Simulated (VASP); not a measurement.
# MnCl2 (P4_2/mnm) in VASP: single point with HSE06

Aim: the single point of MnCl2 with HSE06.

Everything below comes from runs of VASP 6.6.1. Logs are shortened: lines on timing, memory, paths and dates and some standing lists are left out, and cuts for length are marked.

## 1. The cell of the first run

It takes space group P4_2/mnm (No. 136, tetragonal). Conventional cell: a = 5.865 Å, b = 5.865 Å, c = 3.831 Å, α = 90.00°, β = 90.00°, γ = 90.00°. Within 3.3 Å of Mn (site symmetry mmm) lie 6 Cl at 2.51 to 2.53 Å. Cl (site symmetry m2m) has 3 Mn at 2.51 to 2.53 Å and 1 Cl at 3.23 Å within 3.3 Å.

## 2. Single point, HSE06, collinear spin, antiferromagnetic start

File POSCAR:

```
MnCl2
1.0
    5.8645579700      0.0000000000      0.0000000000
    0.0000000000      5.8645579700      0.0000000000
    0.0000000000      0.0000000000      3.8307696400
Mn Cl
2 4
Direct
    0.0000000000      0.0000000000      0.0000000000
    0.5000000000      0.5000000000      0.5000000000
    0.3051500000      0.3051500000      0.0000000000
    0.1948500000      0.8051500000      0.5000000000
    0.6948500000      0.6948500000      0.0000000000
    0.8051500000      0.1948500000      0.5000000000
```

File INCAR.step1:

```
  PREC = Accurate
  ENCUT = 400
  EDIFF = 1E-5
  ISMEAR = -1
  SIGMA = 0.0205
  LREAL = False
  LASPH = True
  NELM = 200
  ALGO = Normal
  ISIF = 2
  LWAVE = True
  ISPIN = 2
  MAGMOM = -4.47 4.47 0 0 0 0
  LORBIT = 11
  LMAXMIX = 4
  GGA = PE
  NBANDS = 40
  GGA_COMPAT = False
```

File INCAR.step2:

```
  PREC = Accurate
  ENCUT = 400
  EDIFF = 1E-6
  ISMEAR = -1
  SIGMA = 0.0205
  LREAL = False
  LASPH = True
  NELM = 200
  ALGO = Normal
  ISIF = 2
  LWAVE = False
  LCHARG = True
  ISPIN = 2
  MAGMOM = -4.47 4.47 0 0 0 0
  LORBIT = 11
  LMAXMIX = 4
  GGA = PE
  LHFCALC = True
  HFSCREEN = 0.2079
  PRECFOCK = Normal
  LELF = True
  LVHAR = True
  ISTART = 1
  NBANDS = 40
  GGA_COMPAT = False
```

File KPOINTS:

```
regular mesh
0
Gamma
  2 2 3
```

Potentials or basis: VASP PAW PBE potentials, release 64 (Mn_pv, Cl).

Launch:

```sh
$ cat potpaw_PBE.64/Mn_pv/POTCAR potpaw_PBE.64/Cl/POTCAR > POTCAR
$ cp INCAR.step1 INCAR
$ mpirun -np 1 vasp_std > vasp.out
$ cp INCAR.step2 INCAR
$ mpirun -np 1 vasp_std > vasp.out
```

OUTCAR:

```text
PREC = Accurate
   ENCUT = 400
   EDIFF = 1E-6
   ISMEAR = -1
   LREAL = False
   LASPH = True
   NELM = 200
   ISIF = 2
   ISPIN = 2
   LORBIT = 11
   GGA = PE
   LHFCALC = True
   HFSCREEN = 0.2079
   PRECFOCK = Normal
   ISTART = 1

 ion  position               nearest neighbor table
   1  0.000  0.000  0.000-   4 2.51   6 2.51   4 2.51   6 2.51   5 2.53   3 2.53
   2  0.500  0.500  0.500-   3 2.51   5 2.51   3 2.51   5 2.51   4 2.53   6 2.53
   3  0.305  0.305  0.000-   2 2.51   2 2.51   1 2.53
   4  0.195  0.805  0.500-   1 2.51   1 2.51   2 2.53
   5  0.695  0.695  0.000-   2 2.51   2 2.51   1 2.53
   6  0.805  0.195  0.500-   1 2.51   1 2.51   2 2.53

  LATTYP: Found a simple tetragonal cell.
 ALAT       =     5.8645579700
 C/A-ratio  =     0.6532068844

  Lattice vectors:

 A1 = (   5.8645579700,   0.0000000000,   0.0000000000)
 A2 = (   0.0000000000,   5.8645579700,   0.0000000000)
 A3 = (   0.0000000000,   0.0000000000,   3.8307696400)

Analysis of symmetry for initial positions (statically):
=====================================================================
 Subroutine PRICEL returns:
 Original cell was already a primitive cell.

 Routine SETGRP: Setting up the symmetry group for a
 simple tetragonal supercell.

 Subroutine GETGRP returns: Found 16 space group operations
 (whereof  8 operations were pure point group operations)
 out of a pool of 16 trial point group operations.

The static configuration has the point symmetry D_2h.
 The point group associated with its full space group is D_4h.

Analysis of symmetry for dynamics (positions and initial velocities):
=====================================================================
 Subroutine PRICEL returns:
 Original cell was already a primitive cell.

 Routine SETGRP: Setting up the symmetry group for a
 simple tetragonal supercell.

 Subroutine GETGRP returns: Found 16 space group operations
 (whereof  8 operations were pure point group operations)
 out of a pool of 16 trial point group operations.

The dynamic configuration has the point symmetry D_2h.
 The point group associated with its full space group is D_4h.

Analysis of structural, dynamic, and magnetic symmetry:
=====================================================================
 Subroutine PRICEL returns:
 Original cell was already a primitive cell.

 Routine SETGRP: Setting up the symmetry group for a
 simple tetragonal supercell.

[... 133 lines left out ...]
 spin polarized calculation
  energy-cutoff  :      400.00
  volume of cell :      131.75
 maximum number of plane-waves:      2425
 NGX is ok and might be reduce to    40
  NGX = 30; NGY = 30; NGZ = 20

 number of electron      54.0000040 magnetization      -0.0000000

 number of electron      54.0000040 magnetization       0.0000000

 Free energy of the ion-electron system (eV)
  ---------------------------------------------------
  ext. energy  EPLUGINS =         0.00000000
  ---------------------------------------------------
  free energy    TOTEN  =       -45.89520846 eV

  energy without entropy =      -45.89520846  energy(sigma->0) =      -45.89520846

 E-fermi :   1.9264     XC(G=0):  -7.5901

 val. band max:        1.3493621950   @ k =   0.5000   0.0000   0.0000
 cond. band min:       6.1230064537   @ k =   0.0000   0.0000   0.0000
 fundamental gap:      4.7736442586
 Fermi energy:         1.9263592431

 spin component 1

 k-point     1 :       0.0000    0.0000    0.0000
  band No.  band energies     occupation
      1     -51.7504      1.00000
      2     -51.7412      1.00000
      3     -51.7287      1.00000
      4     -44.9904      1.00000
      5     -44.9891      1.00000
      6     -44.9819      1.00000
[... 241 lines left out ...]
     38      12.1689      0.00000
     39      13.0655      0.00000
 Fermi energy:         1.9263592431

 spin component 2

 k-point     1 :       0.0000    0.0000    0.0000
  band No.  band energies     occupation
      1     -51.7504      1.00000
      2     -51.7412      1.00000
      3     -51.7287      1.00000
      4     -44.9904      1.00000
      5     -44.9891      1.00000
      6     -44.9819      1.00000
[... 241 lines left out ...]
     38      12.1689      0.00000
     39      13.0655      0.00000
 [bands above 39 left out]

------------------------ aborting loop because EDIFF is reached ----------------------------------------

  FORCE on cell =-STRESS in cart. coord.  units (eV):
  Direction    XX          YY          ZZ          XY          YZ          ZX
  --------------------------------------------------------------------------------------
  -------------------------------------------------------------------------------------
  Total        1.8424278      1.8424278      0.9951372      0.0000000      0.0000000      0.0000000
  in kB       22.4049741     22.4049741     12.1014367      0.0000000      0.0000000      0.0000000
  external PRESSURE =      18.9704616 kB  Pullay stress =       0.0000000 kB

 VOLUME and BASIS-vectors are now :
 -----------------------------------------------------------------------------
  energy-cutoff  :      400.00
  volume of cell :      131.75
      direct lattice vectors                 reciprocal lattice vectors
     5.864557970  0.000000000  0.000000000     0.170515835  0.000000000  0.000000000
     0.000000000  5.864557970  0.000000000     0.000000000  0.170515835  0.000000000
     0.000000000  0.000000000  3.830769640     0.000000000  0.000000000  0.261044149

 POSITION                                       TOTAL-FORCE (eV/Angst)
 -----------------------------------------------------------------------------------
      0.00000      0.00000      0.00000        -0.000000      0.000000      0.000000
      2.93228      2.93228      1.91538        -0.000000      0.000000      0.000000
      1.78957      1.78957      0.00000        -0.124102     -0.124102     -0.000000
      1.14271      4.72185      1.91538         0.124102     -0.124102      0.000000
      4.07499      4.07499      0.00000         0.124102      0.124102      0.000000
      4.72185      1.14271      1.91538        -0.124102      0.124102      0.000000
 -----------------------------------------------------------------------------------
    total drift:                                0.000002      0.000002     -0.000000

  FREE ENERGIE OF THE ION-ELECTRON SYSTEM (eV)
  ---------------------------------------------------
  free  energy   TOTEN  =       -45.8952084569 eV

  energy  without entropy=      -45.8952084569  energy(sigma->0) =      -45.89520846

 total charge

# of ion       s       p       d       tot
------------------------------------------
    1        0.186   6.153   4.896  11.234
    2        0.186   6.153   4.896  11.234
    3        1.587   3.593   0.000   5.179
    4        1.587   3.593   0.000   5.179
    5        1.587   3.593   0.000   5.179
    6        1.587   3.593   0.000   5.179
--------------------------------------------------
tot          6.717  26.676   9.791  43.185

 magnetization (x)

# of ion       s       p       d       tot
------------------------------------------
    1       -0.021  -0.017  -4.517  -4.556
    2        0.021   0.017   4.517   4.556
    3        0.002   0.019   0.000   0.021
    4       -0.002  -0.019   0.000  -0.021
    5        0.002   0.019   0.000   0.021
    6       -0.002  -0.019   0.000  -0.021
--------------------------------------------------
tot          0.000   0.000   0.000   0.000
```

OSZICAR.step1:

```text
N       E                     dE             d eps       ncg     rms          rms(c)
DAV:   1     0.482979048778E+03    0.48298E+03   -0.24570E+04  1064   0.111E+03
DAV:   2     0.106541038398E+02   -0.47232E+03   -0.44698E+03  1048   0.325E+02
DAV:   3    -0.327480299966E+02   -0.43402E+02   -0.42940E+02  1128   0.106E+02
DAV:   4    -0.336953067557E+02   -0.94728E+00   -0.94561E+00  1152   0.171E+01
DAV:   5    -0.337146394258E+02   -0.19333E-01   -0.19330E-01  1184   0.263E+00    0.155E+01
DAV:   6    -0.315385091731E+02    0.21761E+01   -0.10084E+01  1224   0.250E+01    0.133E+01
DAV:   7    -0.316601025506E+02   -0.12159E+00   -0.14565E+00  1136   0.666E+00    0.861E+00
DAV:   8    -0.316777011789E+02   -0.17599E-01   -0.12423E-01  1168   0.285E+00    0.416E+00
DAV:   9    -0.316815250339E+02   -0.38239E-02   -0.27028E-02  1136   0.142E+00    0.621E-01
DAV:  10    -0.316847901803E+02   -0.32651E-02   -0.41620E-03  1136   0.369E-01    0.230E-01
DAV:  11    -0.316853131001E+02   -0.52292E-03   -0.20644E-04  1152   0.949E-02    0.930E-02
DAV:  12    -0.316854607589E+02   -0.14766E-03   -0.21862E-04  1136   0.738E-02    0.502E-02
DAV:  13    -0.316854758929E+02   -0.15134E-04   -0.18012E-05   944   0.275E-02    0.240E-02
DAV:  14    -0.316854766884E+02   -0.79542E-06   -0.12482E-05   744   0.171E-02
   1 F= -.31685477E+02 E0= -.31685477E+02  d E =-.596062E-13  mag=     0.0000
```

It took 51 min on 1 thread of Intel Xeon 8259CL, shared host; peak memory 0.38 GiB.

What came out:

| Property | Result |
| --- | --- |
| Free energy | -45.8952 eV |
| Pressure | 1.9 GPa |
| Largest force | 0.176 eV/Å |
| Band gap on the k mesh | 4.77 eV (least direct gap 4.88 eV) |
| Net moment | 0.00 μB per cell |
| Site moments | Mn -4.56, +4.56; Cl +0.02, -0.02 (each value once) μB |
| Valence electrons inside the program's atomic spheres | Mn 11.23; Cl 5.18 |

Forces on the atoms (eV/Å):
```
Mn   0.000  0.000  0.000
Mn   0.000  0.000  0.000
Cl  -0.124 -0.124  0.000
Cl   0.124 -0.124  0.000
Cl   0.124  0.124  0.000
Cl  -0.124  0.124  0.000
```

Stress tensor (GPa, compression positive):
```
2.24 0.00 0.00
0.00 2.24 0.00
0.00 0.00 1.21
```

Caveat: the k points lie up to 0.55 Å⁻¹ apart; the PAW data sets were made with another functional, which shifts forces and pressure a little. A k mesh can miss the band edges.
